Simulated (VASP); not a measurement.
**Band-edge properties of AsP**

Wanted: where the band edges of AsP lie, how heavy the carriers are and how strain moves the gap. The cell is generated by rule, not measured, and may not be a known phase.

Program: VASP 6.6.1. Level of theory: PBEsol; plane waves and PAW (As, P), in the first sound run; inputs show where later runs differ. Results are calculated unless marked as measured.

The structure was built from a prototype and need not be the compound's stable phase.

### 1. Set-up

It takes space group F-43m (No. 216, cubic). The conventional cell has a = 5.289 Å, b = 5.289 Å, c = 5.289 Å, α = 90.00°, β = 90.00°, γ = 90.00°. As has 4 P at 2.29 Å nearest. P has 4 As at 2.29 Å nearest. Farther neighbours are not listed.

As a file:

```cif
data_structure
_symmetry_space_group_name_H-M 'P 1'
_symmetry_Int_Tables_number 1
_cell_length_a 3.7395
_cell_length_b 3.7395
_cell_length_c 3.7395
_cell_angle_alpha 60.000
_cell_angle_beta 60.000
_cell_angle_gamma 60.000
_cell_volume 36.98
loop_
_atom_site_label
_atom_site_type_symbol
_atom_site_fract_x
_atom_site_fract_y
_atom_site_fract_z
_atom_site_occupancy
As1 As 0.00000 0.00000 0.00000 1
P2 P 0.25000 0.25000 0.25000 1
```

### 2. Relaxation of the atoms

The cell is kept as given; the atoms are relaxed first, so that no residual force shifts the band edges.

INCAR

```
SYSTEM = AsP
PREC = Accurate
ENCUT = 400
EDIFF = 1E-06
NELM = 100
ISMEAR = 0
SIGMA = 0.02
LREAL = .FALSE.
ALGO = Normal
GGA = PS
NBANDS = 11
LORBIT = 11
LWAVE = .FALSE.
LCHARG = .FALSE.
KPAR = 4
IBRION = 2
NSW = 40
ISIF = 2
EDIFFG = -0.005
```

POSCAR

```
AsP
1.0
    0.0000000000      2.6442600000      2.6442600000
    2.6442600000      0.0000000000      2.6442600000
    2.6442600000      2.6442600000      0.0000000000
As P
1 1
Direct
    0.0000000000      0.0000000000      0.0000000000
    0.2500000000      0.2500000000      0.2500000000
```

KPOINTS

```
Automatic mesh
0
Gamma
10 10 10
0 0 0
```

The projector-augmented-wave data sets are As and P (PBE family, release 64).

The run is started by

```console
mpirun -np 4 vasp_std
```

Output:

```text
[banner, memory and clock lines left out]
running    4 mpi-ranks, on    1 nodes
 distrk:  each k-point on    1 cores,    4 groups
 distr:  one band on    1 cores,    1 groups

 POSCAR found type information on POSCAR AsP
 POSCAR found :  2 types and       2 ions
|                                                                             |
|               ----> ADVICE to this user running VASP <----                  |
|                                                                             |
|     You enforced a specific xc type in the INCAR file but a different       |
|     [... a line on the potential file left out ...]
|     I HOPE YOU KNOW WHAT YOU ARE DOING!                                     |
|                                                                             |

 LDA part: xc-table for (Slater+PW92), standard interpolation
 POSCAR, INCAR and KPOINTS ok, starting setup
 FFT: planning ... GRIDC
 FFT: planning ... GRID_SOFT
 FFT: planning ... GRID
 WAVECAR not read
 entering main loop
       N       E                     dE             d eps       ncg     rms          rms(c)
DAV:   1     0.181901769102E+02    0.18190E+02   -0.38900E+03  1034   0.632E+02
DAV:   2    -0.849274670407E+01   -0.26683E+02   -0.25746E+02  1429   0.110E+02
DAV:   3    -0.938598549901E+01   -0.89324E+00   -0.89047E+00  1333   0.184E+01
DAV:   4    -0.939109820651E+01   -0.51127E-02   -0.51117E-02  1181   0.170E+00
DAV:   5    -0.939114431548E+01   -0.46109E-04   -0.46108E-04  1323   0.154E-01    0.782E+00
DAV:   6    -0.931065816209E+01    0.80486E-01   -0.88163E-02  1177   0.135E+00    0.466E+00
DAV:   7    -0.928341964317E+01    0.27239E-01   -0.56923E-02  1238   0.124E+00    0.536E-01
DAV:   8    -0.928264047651E+01    0.77917E-03   -0.43451E-03  1138   0.369E-01    0.110E-01
DAV:   9    -0.928261764493E+01    0.22832E-04   -0.30535E-04  1211   0.112E-01    0.473E-02
DAV:  10    -0.928261310703E+01    0.45379E-05   -0.19007E-05  1209   0.215E-02    0.789E-03
DAV:  11    -0.928261320092E+01   -0.93888E-07   -0.13858E-06   721   0.842E-03
   1 F= -.92826132E+01 E0= -.92824099E+01  d E =-.928261E+01
 curvature:   0.00 expect dE= 0.000E+00 dE for cont linesearch  0.000E+00
 trial: gam= 0.00000 g(F)=  0.337E-46 g(S)=  0.000E+00 ort = 0.000E+00 (trialstep = 0.100E+01)
 search vector abs. value=  0.100E-09
 reached required accuracy - stopping structural energy minimisation
```

Wall time 3.6 s (4 MPI ranks of Intel Xeon Platinum 8488C (Sapphire Rapids), shared host); peak memory 0.55 GiB; 12 s of CPU time.

Lines that name or quote the potential files are left out of all logs, and their timing lines are given in words.

Parts of OUTCAR (step 2):

```text
ion  position               nearest neighbor table
   1  0.000  0.000  0.000-   2 2.29   2 2.29   2 2.29   2 2.29
   2  0.250  0.250  0.250-   1 2.29   1 2.29   1 2.29   1 2.29

  LATTYP: Found a face centered cubic cell.
 ALAT       =     5.2885200000

 Subroutine GETGRP returns: Found 24 space group operations
 (whereof 24 operations were pure point group operations)

The static configuration has the point symmetry T_d .

 Found     47 irreducible k-points:

   k-points           NKPTS =     47   k-points in BZ     NKDIM =     47   number of bands    NBANDS=     11

   dimension x,y,z NGX =    24 NGY =   24 NGZ =   24
   dimension x,y,z NGXF=    48 NGYF=   48 NGZF=   48

   ENCUT  =  400.0 eV  29.40 Ry    5.42 a.u.   6.10  6.10  6.10*2*pi/ulx,y,z

   NELECT =      10.0000    total number of electrons

 k-points in reciprocal lattice and weights: Automatic mesh
   0.00000000  0.00000000  0.00000000       0.001
   0.10000000  0.00000000  0.00000000       0.008
   0.20000000  0.00000000  0.00000000       0.008
   0.30000000  0.00000000  0.00000000       0.008
   0.40000000  0.00000000  0.00000000       0.008
   0.50000000  0.00000000  0.00000000       0.004
   0.10000000  0.10000000  0.00000000       0.006
   0.20000000  0.10000000  0.00000000       0.024
   0.30000000  0.10000000  0.00000000       0.024
[...]
-0.30000000  0.40000000  0.20000000       0.024
  -0.30000000  0.50000000  0.20000000       0.012

 average (electrostatic) potential at core
       1 -48.4452       2 -82.6064

 E-fermi :   7.1209

 k-point     1 :       0.0000    0.0000    0.0000
  band No.  band energies     occupation
      1      -9.5135      2.00000
      2       3.9262      2.00000
      3       3.9262      2.00000
      4       3.9262      2.00000
      5       4.4247      2.00000
      6       7.1962      0.00000
      7       7.1962      0.00000
      8       7.1962      0.00000
      9      12.7427      0.00000
     10      14.4056      0.00000
    ...

 k-point     2 :       0.1000    0.0000    0.0000
  band No.  band energies     occupation
      1      -9.3828      2.00000
      2       2.1566      2.00000
      3       3.7309      2.00000
      4       3.7309      2.00000
      5       5.4690      2.00000
      6       7.4814      0.00000
      7       7.4814      0.00000
      8       7.7128      0.00000
      9      13.3129      0.00000
     10      13.9746      0.00000
    ...

 k-point     3 :       0.2000    0.0000    0.0000
  band No.  band energies     occupation
      1      -8.9992      2.00000
      2       0.1317      2.00000
      3       3.3310      2.00000
      4       3.3310      2.00000
      5       5.4433      2.00000
      6       8.0496      0.00000
      7       8.0496      0.00000
      8       9.3750      0.00000
      9      13.5601      0.00000
     10      13.5601      0.00000
    ...

  Total        4.7306809      4.7306809      4.7306809      0.0000000      0.0000000      0.0000000
  in kB      204.9706968    204.9706968    204.9706968      0.0000000      0.0000000      0.0000000
  external PRESSURE =     204.9706968 kB  Pullay stress =       0.0000000 kB

  energy-cutoff  :      400.00
  volume of cell :       36.98
      direct lattice vectors                 reciprocal lattice vectors
     0.000000000  2.644260000  2.644260000    -0.189088819  0.189088819  0.189088819
     2.644260000  0.000000000  2.644260000     0.189088819 -0.189088819  0.189088819
     2.644260000  2.644260000  0.000000000     0.189088819  0.189088819 -0.189088819

 POSITION                                       TOTAL-FORCE (eV/Angst)
 -----------------------------------------------------------------------------------
      0.00000      0.00000      0.00000        -0.000000     -0.000000     -0.000000
      1.32213      1.32213      1.32213         0.000000      0.000000      0.000000
 -----------------------------------------------------------------------------------
    total drift:                               -0.000001     -0.000001     -0.000001

  FREE ENERGIE OF THE ION-ELECTRON SYSTEM (eV)
  ---------------------------------------------------
  free  energy   TOTEN  =        -9.2826132009 eV

  energy  without entropy=       -9.2822066626  energy(sigma->0) =       -9.28240993

 reached required accuracy - stopping structural energy minimisation

 total charge
# of ion       s       p       d       tot
------------------------------------------
    1        1.313   1.427   0.120   2.861
    2        1.113   1.371   0.000   2.484
--------------------------------------------------
tot          2.427   2.799   0.120   5.345

[... 3 further parts left out ...]
```

CONTCAR:

```
AsP
   1.00000000000000
     0.0000000000000000    2.6442600000000001    2.6442600000000001
     2.6442600000000001    0.0000000000000000    2.6442600000000001
     2.6442600000000001    2.6442600000000001    0.0000000000000000
  As              P
     1     1
Direct
     0.0000000000000000    0.0000000000000000    0.0000000000000000
     0.2500000000000000    0.2500000000000000    0.2500000000000000
```

The PAW data sets were made with PBE, which is usual practice but a small mismatch for other functionals. The run keeps the 24 symmetry operations of its start, so it cannot find a distortion of lower symmetry.

The forces vanish from the start, and no atom moves.

Numbers from this step:

```yaml
scf_cycles: 11
electrons: 10
bands: 11
irreducible_k_points: 47
symmetry_operations: 24
free_energy_toten: -9.283 eV
energy_at_zero_smearing: -9.282 eV
fermi_energy: 7.121 eV
pressure: 20.50 GPa
metallic: yes
```

### 3. Bands on a dense mesh

A dense even mesh and a path are solved together, since either alone can miss a band edge.

Edit INCAR of step 2 so:

```diff
@@ -10,3 +10,3 @@
 GGA = PS
-NBANDS = 11
+NBANDS = 17
 LORBIT = 11
@@ -15,5 +15,2 @@
 KPAR = 4
-IBRION = 2
-NSW = 40
 ISIF = 2
-EDIFFG = -0.005
```

POSCAR is that of step 2.

KPOINTS

```
Automatic mesh
0
Gamma
14 14 14
0 0 0
```

KPOINTS_OPT

```
Line mode
24
Line-mode
Reciprocal
  0.00000000   0.00000000   0.00000000 GAMMA
  0.50000000   0.00000000   0.50000000 X

  0.50000000   0.00000000   0.50000000 X
  0.50000000   0.25000000   0.75000000 W

  0.50000000   0.25000000   0.75000000 W
  0.37500000   0.37500000   0.75000000 K

  0.37500000   0.37500000   0.75000000 K
  0.00000000   0.00000000   0.00000000 GAMMA

  0.00000000   0.00000000   0.00000000 GAMMA
  0.50000000   0.50000000   0.50000000 L

  0.50000000   0.50000000   0.50000000 L
  0.62500000   0.25000000   0.62500000 U

  0.62500000   0.25000000   0.62500000 U
  0.50000000   0.25000000   0.75000000 W

  0.50000000   0.25000000   0.75000000 W
  0.50000000   0.50000000   0.50000000 L

  0.50000000   0.50000000   0.50000000 L
  0.37500000   0.37500000   0.75000000 K

  0.62500000   0.25000000   0.62500000 U
  0.50000000   0.00000000   0.50000000 X
```

The run is started by

```console
mpirun -np 4 vasp_std
```

Output:

```text
[banner, memory and clock lines left out]
running    4 mpi-ranks, on    1 nodes
 distrk:  each k-point on    1 cores,    4 groups
 distr:  one band on    1 cores,    1 groups

 POSCAR found type information on POSCAR AsP
 POSCAR found :  2 types and       2 ions
 [... a notice as in an earlier step ...]

 LDA part: xc-table for (Slater+PW92), standard interpolation
 POSCAR, INCAR and KPOINTS ok, starting setup
 FFT: planning ... GRIDC
 FFT: planning ... GRID_SOFT
 FFT: planning ... GRID
 WAVECAR not read
 entering main loop
       N       E                     dE             d eps       ncg     rms          rms(c)
DAV:   1     0.171597791247E+02    0.17160E+02   -0.36727E+03  3536   0.410E+02
DAV:   2    -0.852465717427E+01   -0.25684E+02   -0.24632E+02  4779   0.882E+01
DAV:   3    -0.937618142970E+01   -0.85152E+00   -0.84794E+00  4342   0.134E+01
DAV:   4    -0.937965424473E+01   -0.34728E-02   -0.34724E-02  4638   0.105E+00
DAV:   5    -0.937967165819E+01   -0.17413E-04   -0.17413E-04  4344   0.749E-02    0.786E+00
DAV:   6    -0.929858939139E+01    0.81082E-01   -0.67188E-02  4443   0.874E-01    0.466E+00
DAV:   7    -0.927119584049E+01    0.27394E-01   -0.42442E-02  4502   0.827E-01    0.537E-01
DAV:   8    -0.927047526878E+01    0.72057E-03   -0.37845E-03  4184   0.256E-01    0.122E-01
DAV:   9    -0.927044522872E+01    0.30040E-04   -0.25386E-04  4363   0.712E-02    0.359E-02
DAV:  10    -0.927043605896E+01    0.91698E-05   -0.24832E-05  4215   0.173E-02    0.104E-02
DAV:  11    -0.927043607471E+01   -0.15755E-07   -0.22119E-06  4072   0.670E-03
   1 F= -.92704361E+01 E0= -.92702607E+01  d E =-.350668E-03
 Start KPOINTS_OPT (optional k-point list driver)
k-point batch [1-104\240]
       N       E                     dE             ncg
DAV:   1     0.270344676687E+04   -0.22708E+05     3536
DAV:   2     0.828455383846E+02   -0.26206E+04     4703
DAV:   3    -0.551570668566E+01   -0.88361E+02     4364
DAV:   4    -0.586148352956E+01   -0.34578E+00     4876
DAV:   5    -0.586314363350E+01   -0.16601E-02     4355
DAV:   6    -0.586315517765E+01   -0.11544E-04     4765
DAV:   7    -0.586315526965E+01   -0.91995E-07     3636
[...]
k-point batch [209-240\240]
       N       E                     dE             ncg
DAV:   1     0.239143264749E+05   -0.10938E+05     1088
DAV:   2     0.231396484629E+05   -0.77468E+03     1469
DAV:   3     0.231158738449E+05   -0.23775E+02     1344
DAV:   4     0.231157711503E+05   -0.10269E+00     1424
DAV:   5     0.231157705946E+05   -0.55576E-03     1327
DAV:   6     0.231157705903E+05   -0.42661E-05     1336
DAV:   7     0.231157705903E+05   -0.35390E-07     1153
```

Elapsed: 17 s, on 4 MPI ranks; peak memory 0.74 GiB.

Parts of OUTCAR (step 3):

```text
The static configuration has the point symmetry T_d .

 Found    104 irreducible k-points:

   k-points           NKPTS =    104   k-points in BZ     NKDIM =    104   number of bands    NBANDS=     17

   NELECT =      10.0000    total number of electrons

 E-fermi :   7.3161

 k-point     1 :       0.0000    0.0000    0.0000
  band No.  band energies     occupation
    ...
      4       3.9291      2.00000
      5       4.4285      2.00000
      6       7.1981      2.00000
      7       7.1981      2.00000
      8       7.1981      2.00000
      9      12.7435      0.00000
     10      14.4068      0.00000
     11      14.4068      0.00000
     12      17.4546      0.00000
     13      17.4546      0.00000
    ...

 k-point     2 :       0.0714    0.0000    0.0000
  band No.  band energies     occupation
      1      -9.4438      2.00000
      2       2.7429      2.00000
      3       3.8236      2.00000
      4       3.8236      2.00000
      5       5.2660      2.00000
      6       7.3515      0.01232
      7       7.3515      0.01232
      8       7.4335      0.00000
      9      13.0473      0.00000
     10      14.1511      0.00000
    ...

  Total        4.8003731      4.8003731      4.8003731      0.0000000      0.0000000      0.0000000
  in kB      207.9903162    207.9903162    207.9903162      0.0000000      0.0000000      0.0000000
  external PRESSURE =     207.9903162 kB  Pullay stress =       0.0000000 kB

 POSITION                                       TOTAL-FORCE (eV/Angst)
 -----------------------------------------------------------------------------------
      0.00000      0.00000      0.00000         0.000000      0.000000      0.000000
      1.32213      1.32213      1.32213        -0.000000     -0.000000     -0.000000
 -----------------------------------------------------------------------------------
    total drift:                               -0.000001     -0.000001     -0.000001

  FREE ENERGIE OF THE ION-ELECTRON SYSTEM (eV)
  ---------------------------------------------------
  free  energy   TOTEN  =        -9.2704360747 eV

  energy  without entropy=       -9.2700854063  energy(sigma->0) =       -9.27026074

 total charge
# of ion       s       p       d       tot
------------------------------------------
    1        1.313   1.430   0.119   2.862
    2        1.116   1.369   0.000   2.485
--------------------------------------------------
tot          2.429   2.799   0.119   5.347

[... 6 parts as in an earlier step ...]

[... 6 further parts left out ...]
```

Numbers from this step:

```
bands                   : 17
irreducible k-points    : 104
free energy (TOTEN)     : -9.270 eV
energy at zero smearing : -9.270 eV
Fermi energy            : 7.316 eV
pressure                : 20.80 GPa
```

The electronic bands at the labelled points (eV, zero at the Fermi level; # counts the bands kept):

```tsv
point	#1	#2	#3	#4	#5	#6	#7	#8
Γ	-3.39	-3.39	-3.39	-2.89	-0.12	-0.12	-0.12	5.43
0.48 of the way	-8.02	-5.17	-5.17	-1.46	0.25	2.88	2.88	4.86
X	-12.40	-6.28	-6.28	-1.78	-1.68	6.92	6.92	9.01
0.48 of the way	-12.36	-6.69	-6.66	-0.71	-0.57	5.24	5.42	8.60
W	-12.30	-7.08	-7.02	1.54	2.12	2.23	2.50	8.41
0.52 of the way	-12.06	-7.37	-6.35	-0.34	1.72	3.66	3.91	7.01
K	-11.97	-7.48	-5.85	-1.33	1.64	4.86	4.86	5.85
0.52 of the way	-8.51	-5.93	-4.12	-0.72	1.10	1.29	2.75	5.27
Γ	-3.39	-3.39	-3.39	-2.89	-0.12	-0.12	-0.12	5.43
0.48 of the way	-7.93	-4.14	-4.14	-2.00	0.93	0.93	2.82	6.27
L	-11.12	-4.69	-4.69	-2.55	1.22	1.22	5.87	8.45
0.52 of the way	-11.21	-6.77	-5.23	-0.95	1.67	2.63	4.66	6.59
U	-11.97	-7.48	-5.85	-1.33	1.64	4.86	4.86	5.85
0.48 of the way	-12.06	-7.37	-6.35	-0.34	1.72	3.66	3.91	7.01
W	-12.30	-7.08	-7.02	1.54	2.12	2.23	2.50	8.41
0.48 of the way	-11.28	-6.97	-5.58	-0.19	1.02	3.34	4.62	5.49
L	-11.12	-4.69	-4.69	-2.55	1.22	1.22	5.87	8.45
0.48 of the way	-11.18	-6.59	-5.16	-0.99	1.48	2.42	4.91	6.72
K	-11.97	-7.48	-5.85	-1.33	1.64	4.86	4.86	5.85
jump to U	-11.97	-7.48	-5.85	-1.33	1.64	4.86	4.86	5.85
0.52 of the way	-12.35	-6.78	-6.18	-1.64	-0.74	6.18	6.28	7.85
X	-12.40	-6.28	-6.28	-1.78	-1.68	6.92	6.92	9.01
```

Of the projections kept (As, P), the largest for each band there; the rest of the weight can lie on other orbitals:

```tsv
point	#1	#2	#3	#4	#5	#6	#7	#8
Γ	As 0.52	As 0.52	As 0.52	As 0.50	As 0.58	As 0.58	As 0.58	As 0.55
X	P 0.81	As 0.52	As 0.52	P 0.52	As 0.64	As 0.54	As 0.54	P 0.80
W	P 0.83	As 0.58	P 0.52	P 0.69	As 0.73	P 0.71	As 0.99	As 0.81
K	P 0.61	As 0.53	As 0.52	As 0.55	As 0.50	As 0.56	As 0.55	As 0.61
Γ	As 0.52	As 0.52	As 0.52	As 0.50	As 0.58	As 0.58	As 0.58	As 0.55
L	As 0.50	As 0.52	As 0.52	As 0.51	As 0.60	As 0.60	P 0.52	P 0.73
```

The electronic bands as a text plot (rows in eV, shown from -8.0 to 6.5 only):

```
    6.2 | *   * *  *    *  *    *   ***   *  *           * **  *
    5.6 |*     *   *     *  * ** ***    ** *  **    ***** *  **
    5.0 |  ***            *  *              *  *     *
    4.4 |     *     *   ***            *      * *   *      * *
    3.8 |              *  *                  ** *   *       *
    3.2 |    *       *    ***         *      *   * * *
    2.6 |             *  * ****             ***   **       **
    2.0 |   *         ***   *  *     *     *    ***   *   ** *
    1.4 |  *         **      ** *      ******  *  ***  ****
    0.7 | *                   **    ***          * * **       *
    0.1 |*  **      *          ******               *
   -0.5 | **  *        *   ***                  *    *         *
   -1.1 |  **  **  *    ***   **            ****      *   ****
   -1.7 | *  ******             *   **     *           *      ***
   -2.3 |                        * *  *****             **
   -2.9 |*                        *
   -3.5 |*                     ******
   -4.1 | *                  ** **   **
   -4.7 | ***               *  *   *   *****           ****
   -5.3 |    *            **                **       *** * **
   -5.9 |     **        **    * *   *      *  **    *     *  ***
   -6.5 |  *    ****   *     * *            *   ** *  *        **
   -7.1 |   *       ****   **        *       *   *****     ** *
   -7.7 |               ***                   ***            *
         Γ       X    W  K        Γ      L     U  W     L   K|U X
```

At 20.8 GPa the cell is away from the equilibrium volume of this level: left free, it would expand.

[end of part 1 of 3]

[Lines on the potential files, build, host, timing and source positions are cut from VASP's logs without a mark.]

[Logs are printed without paths, hosts, clocks, repeated set-up lines and the standing remarks that a program may print on its own settings, such as how far it seeks lower states.]

[Hosts, paths, dates, database ids (printed as entryN), source tags and the programs' standing remarks are cut or masked in the printed files.]

[In band tables of VASP the shares of atoms and orbitals are scaled to a sum of 1 inside the atoms' spheres.]
